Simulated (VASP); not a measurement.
# Janus WSSe monolayer and its bilayer, part 3 of 6

What are the lattice, gap and band positions of Janus WSSe monolayer, and what does a second sheet change?

VASP 6.6.1, plane waves and PAW; the level of theory is named at each step.

So far, gap on the k-mesh (eV): 1.79 in steps 2, 3 and 5.

## Step 6: The slab in a field, field 0.1

Level of this step: PBE with D3(BJ), no spin polarisation; plane waves and PAW (W, S, Se) (VASP).

INCAR

```
SYSTEM = WSeS
PREC = Normal
ENCUT = 350
EDIFF = 1E-06
NELM = 120
ISMEAR = 0
SIGMA = 0.03
LREAL = .FALSE.
ALGO = Fast
GGA = PE
IVDW = 12
NBANDS = 15
LASPH = .TRUE.
LORBIT = 11
LWAVE = .FALSE.
LCHARG = .FALSE.
KPAR = 4
IDIPOL = 3
LDIPOL = .TRUE.
DIPOL = 0.5 0.5 0.5
EFIELD = 0.1
```

POSCAR

```
WSeS
1.0
    3.2152027298      0.0000000000      0.0000000000
   -1.6076013649      2.7844472423      0.0000000000
    0.0000000000      0.0000000000     22.0000000000
W S Se
1 1 1
Direct
    0.3333333333      0.6666666667      0.4973215071
    0.6666666667      0.3333333333      0.4272469068
    0.6666666667      0.3333333333      0.5754315861
```

KPOINTS

```
Automatic mesh
0
Gamma
12 12 1
0 0 0
```

PAW data sets: W, S and Se (PBE family, release 64).

Started as:

```bash
$ mpirun -np 4 vasp_std
```

The program printed:

```text
[... set-up lines as in an earlier step ...]
 entering main loop
       N       E                     dE             d eps       ncg     rms          rms(c)
DAV:   1     0.111600838852E+03    0.11160E+03   -0.50108E+03   570   0.646E+02
DAV:   2    -0.109721944633E+02   -0.12257E+03   -0.11416E+03   911   0.156E+02
DAV:   3    -0.236490663941E+02   -0.12677E+02   -0.12565E+02   801   0.607E+01
DAV:   4    -0.238839874942E+02   -0.23492E+00   -0.23386E+00   760   0.102E+01
[...]
RMM:  20    -0.226525972760E+02   -0.12799E-04   -0.82109E-07   537   0.435E-03    0.436E-03
RMM:  21    -0.226525987534E+02   -0.14774E-05   -0.15187E-07   399   0.256E-03    0.107E-03
RMM:  22    -0.226525996610E+02   -0.90767E-06   -0.44073E-08   300   0.123E-03
   1 F= -.23628873E+02 E0= -.23628873E+02  d E =-.116088E-17
```

The job ended after 8 s (4 MPI ranks of Intel Xeon 6975P-C (Granite Rapids), shared host; peak memory 0.75 GiB; 20 s of CPU time).

OUTCAR, selected parts (step 6):

```text
 Edisp (eV)   -0.97627

  Total      -0.01816    -0.01816    -0.06991     0.00000     0.00000     0.00000
  in kB      -0.14770    -0.14770    -0.56873     0.00000     0.00000     0.00000
  external pressure =       -0.29 kB  Pullay stress =        0.00 kB

 POSITION                                       TOTAL-FORCE (eV/Angst)
 -----------------------------------------------------------------------------------
     -0.00000      1.85630     10.94107        -0.000000     -0.000000      0.007288
      1.60760      0.92815      9.39943         0.000000      0.000000     -0.003674
      1.60760      0.92815     12.65949         0.000000      0.000000     -0.003614
 -----------------------------------------------------------------------------------
    total drift:                                0.000002      0.000003     -0.000277

  FREE ENERGIE OF THE ION-ELECTRON SYSTEM (eV)
  ---------------------------------------------------
  free  energy   TOTEN  =       -23.6288729450 eV

  energy  without entropy=      -23.6288729450  energy(sigma->0) =      -23.62887295

[... 2 parts as in an earlier step ...]

[... 1 further part left out ...]
[key lines of the parts left out:]
E-fermi :  -2.1218
```

This step gave:

```yaml
free_energy_toten: -23.63 eV
fermi_energy: -2.122 eV
dipole_moment: 0, 0, -0.009115 e·Å
gap_on_the_k_mesh: 1.784 eV
least_direct_gap_on_the_k_mesh: 1.823 eV
```

Energy at zero smearing: -23.62887 eV.

## Step 7: With spin-orbit coupling

This step: PBE with D3(BJ), spin-orbit coupling, no spin polarisation; plane waves and PAW (W, S, Se) (VASP 6.6.1).

For heavy elements spin-orbit coupling shifts the highest filled levels.

Changes to INCAR since step 6:

```diff
@@ -11,5 +11,9 @@
 IVDW = 12
-NBANDS = 15
+LNONCOLLINEAR = .TRUE.
+MAGMOM = 0 0 0 0 0 0 0 0 0
+NBANDS = 30
+GGA_COMPAT = .FALSE.
 LASPH = .TRUE.
-LORBIT = 11
+LSORBIT = .TRUE.
+LMAXMIX = 4
 LWAVE = .FALSE.
@@ -20,2 +24 @@
 DIPOL = 0.5 0.5 0.5
-EFIELD = 0.1
```

POSCAR is that of step 6.

KPOINTS is that of step 6.

KPOINTS_OPT

```
Line mode
14
Line-mode
Reciprocal
  0.00000000   0.00000000   0.00000000 GAMMA
  0.50000000   0.00000000   0.00000000 M

  0.50000000   0.00000000   0.00000000 M
  0.33333333   0.33333333   0.00000000 K

  0.33333333   0.33333333   0.00000000 K
  0.00000000   0.00000000   0.00000000 GAMMA
```

Started as:

```bash
$ mpirun -np 4 vasp_ncl
```

The program printed:

```text
[... set-up lines as in an earlier step ...]
 entering main loop
       N       E                     dE             d eps       ncg     rms          rms(c)
DAV:   1     0.111869326037E+03    0.11187E+03   -0.49434E+03  1908   0.651E+02
DAV:   2    -0.905394734318E+01   -0.12092E+03   -0.11437E+03  2774   0.165E+02
DAV:   3    -0.237183989787E+02   -0.14664E+02   -0.14537E+02  2536   0.645E+01
DAV:   4    -0.240556175024E+02   -0.33722E+00   -0.33552E+00  2444   0.119E+01
DAV:   5    -0.240640723216E+02   -0.84548E-02   -0.84494E-02  2428   0.181E+00    0.257E+01
RMM:   6    -0.230215457187E+02    0.10425E+01   -0.23404E+00  2097   0.813E+00    0.102E+01
RMM:   7    -0.228492799339E+02    0.17227E+00   -0.67639E-01  2117   0.522E+00    0.665E+00
RMM:   8    -0.228400542800E+02    0.92257E-02   -0.30727E-01  2271   0.327E+00    0.102E+00
RMM:   9    -0.228415939919E+02   -0.15397E-02   -0.63367E-02  2393   0.181E+00    0.606E-01
RMM:  10    -0.228384562213E+02    0.31378E-02   -0.73904E-03  2339   0.589E-01    0.354E-01
RMM:  11    -0.228363257613E+02    0.21305E-02   -0.11966E-02  2096   0.615E-01    0.496E-01
RMM:  12    -0.228362157598E+02    0.11000E-03   -0.11556E-03  2229   0.320E-01    0.122E-01
RMM:  13    -0.228362232745E+02   -0.75147E-05   -0.33971E-04  2364   0.111E-01    0.727E-02
RMM:  14    -0.228362885110E+02   -0.65237E-04   -0.27485E-04  2320   0.816E-02    0.574E-02
RMM:  15    -0.228362983373E+02   -0.98263E-05   -0.44218E-05  2397   0.398E-02    0.226E-02
RMM:  16    -0.228363963601E+02   -0.98023E-04   -0.71680E-05  2336   0.406E-02    0.202E-02
RMM:  17    -0.228364939074E+02   -0.97547E-04   -0.46682E-05  2302   0.300E-02    0.143E-02
RMM:  18    -0.228365531064E+02   -0.59199E-04   -0.83090E-06  2305   0.165E-02    0.688E-03
RMM:  19    -0.228365996249E+02   -0.46518E-04   -0.46435E-06  2278   0.925E-03    0.429E-03
RMM:  20    -0.228366256303E+02   -0.26005E-04   -0.14039E-06  1957   0.538E-03    0.189E-03
RMM:  21    -0.228366421867E+02   -0.16556E-04   -0.73816E-07  1885   0.396E-03    0.133E-03
RMM:  22    -0.228366445561E+02   -0.23694E-05   -0.13604E-07  1444   0.215E-03    0.962E-04
RMM:  23    -0.228366486572E+02   -0.41012E-05   -0.14794E-07  1669   0.169E-03    0.509E-04
RMM:  24    -0.228366492425E+02   -0.58526E-06   -0.38854E-08  1001   0.912E-04
   1 F= -.23812923E+02 E0= -.23812923E+02  d E =-.108807E-16  mag=     0.0000     0.0000    -0.0000
 Start KPOINTS_OPT (optional k-point list driver)
k-point batch [1-31\42]
       N       E                     dE             ncg
DAV:   1    -0.313982465905E+02   -0.13176E+05     1876
DAV:   2    -0.380951706001E+04   -0.37781E+04     2830
DAV:   3    -0.424912932876E+04   -0.43961E+03     2504
DAV:   4    -0.425900710739E+04   -0.98778E+01     2442
DAV:   5    -0.425922398157E+04   -0.21687E+00     2366
DAV:   6    -0.425923205516E+04   -0.80736E-02     2482
DAV:   7    -0.425923235629E+04   -0.30112E-03     2460
DAV:   8    -0.425923237239E+04   -0.16100E-04     2400
DAV:   9    -0.425923237293E+04   -0.54915E-06     1804
k-point batch [32-42\42]
       N       E                     dE             ncg
DAV:   1     0.112290123938E+05   -0.23286E+04      676
DAV:   2     0.100358220919E+05   -0.11932E+04      970
DAV:   3     0.986323156046E+04   -0.17259E+03      896
DAV:   4     0.985850032168E+04   -0.47312E+01      890
DAV:   5     0.985838349105E+04   -0.11683E+00      848
DAV:   6     0.985837831590E+04   -0.51751E-02      964
DAV:   7     0.985837818708E+04   -0.12882E-03      910
DAV:   8     0.985837818281E+04   -0.42686E-05      882
DAV:   9     0.985837818262E+04   -0.18831E-06      654
```

Wall time 55 s (4 MPI ranks); peak memory 2 GiB.

Parts of OUTCAR (step 7):

```text
   k-points           NKPTS =     31   k-points in BZ     NKDIM =     31   number of bands    NBANDS=     30

   NELECT =      18.0000    total number of electrons

 dipolmoment           0.000000      0.000000     -0.035866 electrons x Angstroem

 E-fermi :  -1.8959

 k-point     1 :       0.0000    0.0000    0.0000
  band No.  band energies     occupation
    ...
     14      -3.6208      1.00000
     15      -3.3595      1.00000
     16      -3.3595      1.00000
     17      -2.4133      1.00000
     18      -2.4133      1.00000
     19       0.6247      0.00000
     20       0.6247      0.00000
     21       0.7127      0.00000
     22       0.7127      0.00000
     23       0.9400      0.00000
    ...

 Edisp (eV)   -0.97627

  Total      -0.02839    -0.02839    -0.05922     0.00000     0.00000     0.00000
  in kB      -0.23096    -0.23096    -0.48175     0.00000     0.00000     0.00000
  external pressure =       -0.31 kB  Pullay stress =        0.00 kB

 POSITION                                       TOTAL-FORCE (eV/Angst)
 -----------------------------------------------------------------------------------
     -0.00000      1.85630     10.94107        -0.000000      0.000000     -0.006853
      1.60760      0.92815      9.39943         0.000000      0.000000     -0.001132
      1.60760      0.92815     12.65949         0.000000     -0.000000      0.007985
 -----------------------------------------------------------------------------------
    total drift:                                0.000000     -0.000000     -0.000287

  FREE ENERGIE OF THE ION-ELECTRON SYSTEM (eV)
  ---------------------------------------------------
  free  energy   TOTEN  =       -23.8129225264 eV

  energy  without entropy=      -23.8129225264  energy(sigma->0) =      -23.81292253

 vacuum level on the upper side and lower side of the slab         2.552         3.286

 Spin-Orbit-Coupling matrix elements
 Ion:    1  E_soc:     -0.3228793
 Ion:    2  E_soc:     -0.0030086
 Ion:    3  E_soc:     -0.0428099

[... 6 parts as in an earlier step ...]

[... 9 further parts left out ...]
```

This step gave:

```yaml
electronic_cycles: 24
free_energy_toten: -23.81 eV
fermi_energy: -1.896 eV
least_gap_on_mesh_and_path: 1.450 eV
least_direct_gap_on_mesh_and_path: 1.549 eV
dipole_moment: 0, 0, -0.03587 e·Å
```

On-site spin-orbit energy by atom:

```
atom  on-site spin-orbit energy (eV)
  W1                          -0.323
  S2                          -0.003
 Se3                          -0.043
```

The electronic bands at the labelled points (eV, zero at the valence-band top; v1 is the highest filled band, c1 the lowest empty one):

| point | v4 | v3 | v2 | v1 | c1 | c2 | c3 | c4 |
| --- | --- | --- | --- | --- | --- | --- | --- | --- |
| Γ | -1.30 | -1.30 | -0.35 | -0.35 | 2.69 | 2.69 | 2.77 | 2.77 |
| 0.46 of the way | -1.76 | -1.71 | -0.96 | -0.93 | 1.70 | 1.87 | 2.35 | 2.39 |
| M | -1.29 | -1.29 | -1.02 | -1.02 | 2.40 | 2.40 | 2.85 | 2.85 |
| 0.54 of the way | -2.43 | -2.42 | -0.72 | -0.38 | 2.03 | 2.20 | 2.86 | 3.20 |
| K | -2.65 | -2.58 | -0.43 | 0.00 | 1.55 | 1.59 | 2.82 | 2.84 |
| 0.54 of the way | -1.69 | -1.51 | -1.00 | -0.81 | 1.50 | 1.65 | 2.30 | 2.43 |
| Γ | -1.30 | -1.30 | -0.35 | -0.35 | 2.69 | 2.69 | 2.77 | 2.77 |

The path shows an indirect gap of 1.45 eV (valence top at K, conduction bottom between K and Γ). The least direct gap is 1.55 eV.

## Step 8: A rigid stacking

This step: PBE with D3(BJ), no spin polarisation; plane waves and PAW (W, S, Se) (VASP 6.6.1).

System of this step: bilayer of Janus WSSe monolayer. The cell holds 6 atoms: 2 W, 2 S and 2 Se. Its edges and angles: a = 3.215 Å, b = 3.215 Å, c = 26.620 Å, α = 90.0°, β = 90.0°, γ = 120.0°. upper sheet same orientation, shifted by (0.00, 0.00). Vacuum lies along c.

Two rigid sheets are set at a typed distance in several high-symmetry stackings, to find where to start. The upper sheet is shifted or turned in the plane and never flipped over.

INCAR

```
SYSTEM = WSeS
PREC = Normal
ENCUT = 350
EDIFF = 1E-05
NELM = 120
ISMEAR = 0
SIGMA = 0.03
LREAL = .FALSE.
ALGO = Fast
GGA = PE
IVDW = 12
NBANDS = 24
LASPH = .TRUE.
LORBIT = 11
LWAVE = .FALSE.
LCHARG = .FALSE.
KPAR = 4
IDIPOL = 3
LDIPOL = .TRUE.
DIPOL = 0.5 0.5 0.499
```

POSCAR

```
WSeS
1.0
    3.2152027298      0.0000000000      0.0000000000
   -1.6076013649      2.7844472423      0.0000000000
    0.0000000000      0.0000000000     26.6201258892
W S Se
2 2 2
Direct
    0.3333333300      0.6666666700      0.3772199000
    0.3333333300      0.6666666700      0.6161392400
    0.6666666700      0.3333333300      0.3193072800
    0.6666666700      0.3333333300      0.5582266200
    0.6666666700      0.3333333300      0.4417733800
    0.6666666700      0.3333333300      0.6806927200
```

KPOINTS is that of step 7.

Started as:

```bash
$ mpirun -np 4 vasp_std
```

The program printed:

```text
[banner, memory and clock lines left out]
running    4 mpi-ranks, on    1 nodes
 distrk:  each k-point on    1 cores,    4 groups
 distr:  one band on    1 cores,    1 groups

 POSCAR found type information on POSCAR W S Se
 POSCAR found :  3 types and       6 ions
 LDA part: xc-table for (Slater+PW92), standard interpolation
 POSCAR, INCAR and KPOINTS ok, starting setup
 FFT: planning ... GRIDC
 FFT: planning ... GRID_SOFT
 FFT: planning ... GRID
 WAVECAR not read
 entering main loop
       N       E                     dE             d eps       ncg     rms          rms(c)
DAV:   1     0.216246823908E+03    0.21625E+03   -0.11362E+04   912   0.876E+02
DAV:   2    -0.245188345258E+02   -0.24077E+03   -0.23455E+03  1360   0.214E+02
DAV:   3    -0.470195419465E+02   -0.22501E+02   -0.22331E+02  1216   0.739E+01
DAV:   4    -0.475508719424E+02   -0.53133E+00   -0.52917E+00  1280   0.130E+01
DAV:   5    -0.475681514689E+02   -0.17280E-01   -0.17264E-01  1288   0.211E+00    0.361E+01
RMM:   6    -0.453718772548E+02    0.21963E+01   -0.80284E+00  1023   0.118E+01    0.139E+01
RMM:   7    -0.450606461382E+02    0.31123E+00   -0.18330E+00  1026   0.703E+00    0.787E+00
RMM:   8    -0.450978652361E+02   -0.37219E-01   -0.86826E-01  1099   0.435E+00    0.232E+00
RMM:   9    -0.450834316938E+02    0.14434E-01   -0.16526E-01  1111   0.253E+00    0.121E+00
RMM:  10    -0.450803869111E+02    0.30448E-02   -0.40981E-02  1161   0.936E-01    0.114E+00
RMM:  11    -0.450808566760E+02   -0.46976E-03   -0.95974E-03  1291   0.428E-01    0.459E-01
RMM:  12    -0.450810693244E+02   -0.21265E-03   -0.16552E-03  1320   0.177E-01    0.268E-01
RMM:  13    -0.450809872048E+02    0.82120E-04   -0.70167E-04  1139   0.128E-01    0.207E-01
RMM:  14    -0.450810649450E+02   -0.77740E-04   -0.16162E-04  1213   0.684E-02    0.568E-02
RMM:  15    -0.450811390309E+02   -0.74086E-04   -0.39276E-05   902   0.289E-02    0.198E-02
RMM:  16    -0.450812328010E+02   -0.93770E-04   -0.24617E-05   833   0.213E-02    0.298E-02
RMM:  17    -0.450812569035E+02   -0.24103E-04   -0.96746E-06   707   0.133E-02    0.208E-02
RMM:  18    -0.450812999717E+02   -0.43068E-04   -0.15148E-05   776   0.156E-02    0.242E-02
RMM:  19    -0.450813094980E+02   -0.95263E-05   -0.31626E-06   616   0.857E-03
   1 F= -.47382677E+02 E0= -.47382677E+02  d E =-.716296E-18
```

Run time: 11 s. Hardware: 4 MPI ranks; peak memory 0.86 GiB; 32 s of CPU time.

OUTCAR, selected parts (step 8):

```text
   k-points           NKPTS =     19   k-points in BZ     NKDIM =     19   number of bands    NBANDS=     24

   ENCUT  =  350.0 eV  25.72 Ry    5.07 a.u.   4.90  4.90 40.61*2*pi/ulx,y,z

   NELECT =      36.0000    total number of electrons

 dipolmoment           0.000000      0.000000     -0.064300 electrons x Angstroem

 E-fermi :   0.3411

 k-point     1 :       0.0000    0.0000    0.0000
  band No.  band energies     occupation
    ...
     14      -1.7690      2.00000
     15      -1.1768      2.00000
     16      -1.1768      2.00000
     17      -0.5774      2.00000
     18       0.1695      2.00000
     19       2.3772      0.00000
     20       2.3774      0.00000
     21       2.6829      0.00000
     22       3.0120      0.00000
     23       3.0916      0.00000
    ...

 Edisp (eV)   -2.30137

  Total      -0.22137    -0.22137     1.52373     0.00000     0.00000     0.00000
  in kB      -1.48821    -1.48821    10.24378     0.00000     0.00000     0.00000
  external pressure =        2.42 kB  Pullay stress =        0.00 kB

 POSITION                                       TOTAL-FORCE (eV/Angst)
 -----------------------------------------------------------------------------------
     -0.00000      1.85630     10.04164        -0.000000      0.000000     -0.065306
     -0.00000      1.85630     16.40170        -0.000000     -0.000000     -0.004720
      1.60760      0.92815      8.50000         0.000000      0.000000      0.000024
      1.60760      0.92815     14.86006         0.000000      0.000000      0.491033
      1.60760      0.92815     11.76006        -0.000000     -0.000000     -0.427244
      1.60760      0.92815     18.12013        -0.000000     -0.000000      0.006213
 -----------------------------------------------------------------------------------
    total drift:                               -0.000023      0.000023     -0.001316

  FREE ENERGIE OF THE ION-ELECTRON SYSTEM (eV)
  ---------------------------------------------------
  free  energy   TOTEN  =       -47.3826772232 eV

  energy  without entropy=      -47.3826772232  energy(sigma->0) =      -47.38267722

 vacuum level on the upper side and lower side of the slab         4.129         5.431

[... 2 parts as in an earlier step ...]

[... 13 further parts left out ...]
```

Numbers from this step:

- electronic cycles: 19
- electrons: 36
- free energy (TOTEN): -47.38 eV
- Fermi energy: 0.3411 eV
- dipole moment: 0, 0, -0.0643 e·Å
- gap on the k-mesh: 1.002 eV
- least direct gap on the k-mesh: 1.239 eV

Force by atom:

| atom | x (eV/Å) | y (eV/Å) | z (eV/Å) | size |
| --- | --- | --- | --- | --- |
| W1 | 0.000 | 0.000 | -0.065 | 0.065 |
| W2 | 0.000 | 0.000 | -0.005 | 0.005 |
| S3 | 0.000 | 0.000 | 0.000 | 0.000 |
| S4 | 0.000 | 0.000 | 0.491 | 0.491 |
| Se5 | 0.000 | 0.000 | -0.427 | 0.427 |
| Se6 | 0.000 | 0.000 | 0.006 | 0.006 |

Energy at zero smearing: -47.38268 eV.

## Step 9: A rigid stacking

INCAR is that of step 8.

POSCAR

```
WSeS
1.0
    3.2152027298      0.0000000000      0.0000000000
   -1.6076013649      2.7844472423      0.0000000000
    0.0000000000      0.0000000000     26.6201258892
W S Se
2 2 2
Direct
    0.3333333300      0.6666666700      0.3772199000
    0.6666666700      0.3333333300      0.6161392400
    0.6666666700      0.3333333300      0.3193072800
    0.0000000000      1.0000000000      0.5582266200
    0.6666666700      0.3333333300      0.4417733800
    0.0000000000      1.0000000000      0.6806927200
```

KPOINTS is that of step 8.

Started as:

```bash
$ mpirun -np 4 vasp_std
```

The program printed:

```text
[... set-up lines as in an earlier step ...]
 entering main loop
       N       E                     dE             d eps       ncg     rms          rms(c)
DAV:   1     0.215734856264E+03    0.21573E+03   -0.11370E+04   912   0.876E+02
DAV:   2    -0.249486563803E+02   -0.24068E+03   -0.23457E+03  1400   0.213E+02
DAV:   3    -0.471895325342E+02   -0.22241E+02   -0.22088E+02  1208   0.737E+01
DAV:   4    -0.477203722577E+02   -0.53084E+00   -0.52885E+00  1304   0.130E+01
[...]
RMM:  17    -0.452590580700E+02   -0.40712E-04   -0.87044E-06   730   0.121E-02    0.174E-02
RMM:  18    -0.452590911689E+02   -0.33099E-04   -0.14900E-05   784   0.146E-02    0.205E-02
RMM:  19    -0.452591006163E+02   -0.94474E-05   -0.24044E-06   610   0.876E-03
   1 F= -.47562245E+02 E0= -.47562245E+02  d E =-.922106E-20
```

The job ended after 12 s (4 MPI ranks; peak memory 0.87 GiB; 32 s of CPU time).

OUTCAR, selected parts (step 9):

```text
 Edisp (eV)   -2.30314

  Total      -0.20139    -0.20139    -0.49253     0.00000     0.00000     0.00000
  in kB      -1.35391    -1.35391    -3.31122     0.00000     0.00000     0.00000
  external pressure =       -2.01 kB  Pullay stress =        0.00 kB

 POSITION                                       TOTAL-FORCE (eV/Angst)
 -----------------------------------------------------------------------------------
     -0.00000      1.85630     10.04164         0.000000      0.000000      0.052731
      1.60760      0.92815     16.40170         0.000000      0.000000     -0.035834
      1.60760      0.92815      8.50000         0.000000     -0.000000      0.004406
      0.00000      0.00000     14.86006         0.000000      0.000000      0.004444
      1.60760      0.92815     11.76006        -0.000000     -0.000000     -0.009065
      0.00000      0.00000     18.12013        -0.000000      0.000000     -0.016682
 -----------------------------------------------------------------------------------
    total drift:                               -0.000009      0.000014     -0.001954

  FREE ENERGIE OF THE ION-ELECTRON SYSTEM (eV)
  ---------------------------------------------------
  free  energy   TOTEN  =       -47.5622452551 eV

  energy  without entropy=      -47.5622452551  energy(sigma->0) =      -47.56224526

[... 2 parts as in an earlier step ...]

[... 1 further part left out ...]
[key lines of the parts left out:]
E-fermi :   0.2793
```

Energy at zero smearing: -47.56225 eV.

(Continued in part 4 of 6.)

[Lines on the potential files, build, host, timing and source positions are cut from VASP's logs without a mark.]

[Logs are printed without paths, hosts, clocks, repeated set-up lines and the standing remarks that a program may print on its own settings, such as how far it seeks lower states.]

[Hosts, paths, dates, database ids (printed as entryN), source tags and the programs' standing remarks are cut or masked in the printed files.]

[Runs that stopped without an error message from VASP are left out.]

[In band tables of VASP the shares of atoms and orbitals are scaled to a sum of 1 inside the atoms' spheres.]

[VASP counts the dipole in electrons times Å, so a positive number points the physical dipole along −c.]
